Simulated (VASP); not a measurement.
Calculation: PBEsol GGA, VASP's PBE PAW potentials (set 64) (plane waves; VASP).

A VASP calculation is set up with these files.

**KPOINTS**
```
Automatic mesh
0
Gamma
6 6 6
0 0 0
```

### INCAR
```
SYSTEM = DyPb3
PREC = Accurate
ENCUT = 480
EDIFF = 1E-7
NELM = 100
ALGO = Normal
LREAL = .FALSE.
LASPH = .TRUE.
ISMEAR = 1
SIGMA = 0.1
GGA = PS
LMAXMIX = 6
LWAVE = .FALSE.
LCHARG = .FALSE.
ISIF = 3
IBRION = 2
NSW = 40
EDIFFG = -0.01
PSTRESS = 300
```

POSCAR:
```
DyPb3
1
    4.7958486330     0.0000000000     0.0000000000
    0.0000000000     4.7958486330     0.0000000000
    0.0000000000     0.0000000000     4.7958486330
Dy Pb
1 3
Direct
  0.0000000000   0.0000000000   0.0000000000
  0.0000000000   0.5000000000   0.5000000000
  0.5000000000   0.0000000000   0.5000000000
  0.5000000000   0.5000000000   0.0000000000
```

POTCAR, in this order: Dy_3 Pb_d (PBE.64 set). Program: vasp_std.

The 4f electrons are frozen in the core of the lanthanide potential, so 4f levels, which can set the real gap, and their magnetism are missing. Energy and stress use the plane-wave basis of the starting cell. Unless said otherwise, spin-orbit coupling is left out, though it shifts the bands of the heavy elements here.

Problem. What does the run give for the energy per atom (σ→0), volume per atom, band gap (on the k-mesh)?

Solution. 
```
Quantity                                                     Value
------------------------  ----------------------------------------
energy per atom (σ→0)                               -4.092 eV/atom
band gap (on the k-mesh)  none (metal, semimetal or under 0.01 eV)
volume per atom                                      20.99 Å³/atom
```

OSZICAR:
```
...
DAV:   1    -0.163675698995E+02    0.87669E-02   -0.54308E-03  1320   0.113E+00    0.785E-02
DAV:   2    -0.163674245135E+02    0.14539E-03   -0.35025E-04  1454   0.302E-01    0.281E-02
DAV:   3    -0.163674001423E+02    0.24371E-04   -0.99117E-05  1492   0.146E-01    0.365E-03
DAV:   4    -0.163674010307E+02   -0.88848E-06   -0.50335E-06  1574   0.192E-02    0.312E-03
DAV:   5    -0.163674015319E+02   -0.50121E-06   -0.25513E-07   952   0.720E-03    0.154E-03
DAV:   6    -0.163674020998E+02   -0.56781E-06   -0.23607E-07   884   0.390E-03    0.658E-04
DAV:   7    -0.163674020930E+02    0.67394E-08   -0.20363E-08   618   0.143E-03
  16 F= -.64449484E+00 E0= -.64461436E+00  d E =-.666911E-03
```

The structure comes from a computed database's DyPb3 entry (Pm-3m); how it stands against other phases isn't given here. This run relaxes it under an external pressure of 30 GPa. Symmetry was kept, so distortions that lower it aren't found. The electron count is odd and the run is not spin-polarised, which forces a metal.
